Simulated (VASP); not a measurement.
VASP runs on TiCo (CsCl type) share one base input (PBE GGA, plane waves, VASP's PBE PAW potentials (set 64)) and change the settings named in each case.

INCAR:
```
SYSTEM = TiCo
PREC = Accurate
ENCUT = 400
EDIFF = 1E-6
NELM = 100
ALGO = Normal
LREAL = .FALSE.
LASPH = .TRUE.
ISMEAR = 1
SIGMA = 0.1
GGA = PE
LMAXMIX = 4
LWAVE = .FALSE.
LCHARG = .FALSE.
ISIF = 2
```

**KPOINTS**
```
Automatic mesh
0
Gamma
11 11 11
0 0 0
```

POSCAR:
```
TiCo
1
    2.9900000000     0.0000000000     0.0000000000
    0.0000000000     2.9900000000     0.0000000000
    0.0000000000     0.0000000000     2.9900000000
Ti Co
1 1
Direct
  0.0000000000   0.0000000000   0.0000000000
  0.5000000000   0.5000000000   0.5000000000
```

POTCAR, in this order: Ti_sv Co (PBE.64 set). Program: vasp_std.

```json
[
 {"change": "base run", "E(σ→0) (eV/atom)": "-7.8120", "pressure (GPa)": "-4.19", "−TS (eV)": "0.0002"},
 {"change": "LDAU = .TRUE., LDAUJ = 0 0, LDAUL = 2 2, LDAUTYPE = 2, LDAUU = 1.0 1.0", "E(σ→0) (eV/atom)": "-6.9638", "pressure (GPa)": "-3.46", "−TS (eV)": "-0.0001"},
 {"change": "LDAU = .TRUE., LDAUJ = 0 0, LDAUL = 2 2, LDAUTYPE = 2, LDAUU = 2.0 2.0", "E(σ→0) (eV/atom)": "-6.1303", "pressure (GPa)": "-2.64", "−TS (eV)": "-0.0002"},
 {"change": "LDAU = .TRUE., LDAUJ = 0 0, LDAUL = 2 2, LDAUTYPE = 2, LDAUU = 3.0 3.0", "E(σ→0) (eV/atom)": "-5.3122", "pressure (GPa)": "-1.81", "−TS (eV)": "-0.0002"},
 {"change": "LDAU = .TRUE., LDAUJ = 0 0, LDAUL = 2 2, LDAUTYPE = 2, LDAUU = 4.0 4.0", "E(σ→0) (eV/atom)": "-4.5105", "pressure (GPa)": "-1.23", "−TS (eV)": "-0.0001"},
 {"change": "LDAU = .TRUE., LDAUJ = 0 0, LDAUL = 2 2, LDAUTYPE = 2, LDAUU = 5.0 5.0", "E(σ→0) (eV/atom)": "-3.7258", "pressure (GPa)": "-0.69", "−TS (eV)": "0.0001"},
 {"change": "LDAU = .TRUE., LDAUJ = 0 0, LDAUL = 2 2, LDAUTYPE = 2, LDAUU = 6.0 6.0", "E(σ→0) (eV/atom)": "-2.9590", "pressure (GPa)": "-0.04", "−TS (eV)": "0.0001"},
 {"change": "LDAU = .TRUE., LDAUJ = 0 0, LDAUL = 2 2, LDAUTYPE = 2, LDAUU = 8.0 8.0", "E(σ→0) (eV/atom)": "-1.4828", "pressure (GPa)": "1.65", "−TS (eV)": "-0.0013"},
 {"change": "LDAU = .TRUE., LDAUJ = 0 0, LDAUL = 2 2, LDAUTYPE = 2, LDAUU = 5.0 5.0, LMAXMIX = 2", "E(σ→0) (eV/atom)": "-3.7258", "pressure (GPa)": "1.05", "−TS (eV)": "0.0001"}
]
```
 Energies of different potentials or functionals have different zeros.  The base run's pressure lies -0.72 GPa from that at 800 eV (Pulay error). LMAXMIX only sets which on-site terms the density mixer handles, so the different pressures at U = 5 eV with LMAXMIX = 4 and 2 (-0.69 and 1.05 GPa, at the same energy) are a numerical artefact of incomplete self-consistency, not a property of TiCo.

Left out are runs that ran out of time, are held back, or changed the cell or the kind of run, fixed moments of cells without a moment, rows past the twelfth, gaps on odd meshes, pressures of charged cells and columns that move by less than the noise.

The compound is TiCo in the CsCl type structure. The cell was not relaxed at this level. The run is not spin-polarised, so no magnetic state was tried. The electron count is odd and the run is not spin-polarised, which forces a metal.
